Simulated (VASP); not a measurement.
VASP runs on YSi (space group Cmcm) share one base input (LDA (Ceperley-Alder, Perdew-Zunger), plane waves, VASP's LDA PAW potentials (set 64)) and change the settings named in each case.

File POSCAR:
```
YSi
1
    2.1433000000    -5.2837750000     0.0000000000
    2.1433000000     5.2837750000     0.0000000000
    0.0000000000     0.0000000000     3.8336500000
Y Si
2 2
Direct
  0.1406300000   0.8593700000   0.2500000000
  0.8593700000   0.1406300000   0.7500000000
  0.4244800000   0.5755200000   0.2500000000
  0.5755200000   0.4244800000   0.7500000000
```

### INCAR
```
SYSTEM = YSi
PREC = Accurate; ENCUT = 300; LREAL = F
LASPH = T
EDIFF = 1E-6; NELM = 100; ALGO = Normal
LMAXMIX = 4
ISMEAR = -1; SIGMA = 0.1
ISIF = 2
LWAVE = F; LCHARG = F
```

### KPOINTS
```
kpoints
0
Gamma
  6 6 6
0 0 0
```

POTCAR, in this order: Y_sv Si (LDA.64 set). Program: vasp_std.

```json
[
 {"change": "base run", "E(σ→0) (eV/atom)": "-7.3652", "pressure (GPa)": "-4.89", "largest force (eV/Å)": "0.103", "−TS (eV)": "-0.0898"},
 {"change": "GGA = PS, POTCAR Y_sv Si (PBE.64 set)", "E(σ→0) (eV/atom)": "-7.1975", "pressure (GPa)": "-2.82", "largest force (eV/Å)": "0.074", "−TS (eV)": "-0.0886"},
 {"change": "GGA_COMPAT = .FALSE., LNONCOLLINEAR = .TRUE., LSORBIT = .TRUE., MAGMOM = 0.0 0.0 0.0 0.0 0.0 0.0 0.0 0.0 0.0 0.0 0.0 0.0, program vasp_ncl", "E(σ→0) (eV/atom)": "-7.3910", "pressure (GPa)": "-4.88", "largest force (eV/Å)": "0.104", "−TS (eV)": "-0.0899"},
 {"change": "KPOINTS 4×4×4 Γ-centred mesh", "E(σ→0) (eV/atom)": "-7.3751", "pressure (GPa)": "-4.90", "largest force (eV/Å)": "0.136", "−TS (eV)": "-0.0603"}
]
```
 Energies of different potentials or functionals have different zeros.

The structure comes from a computed database's YSi entry (Cmcm); how it stands against other phases isn't given here. The cell was not relaxed at this level, forces remain on its atoms.
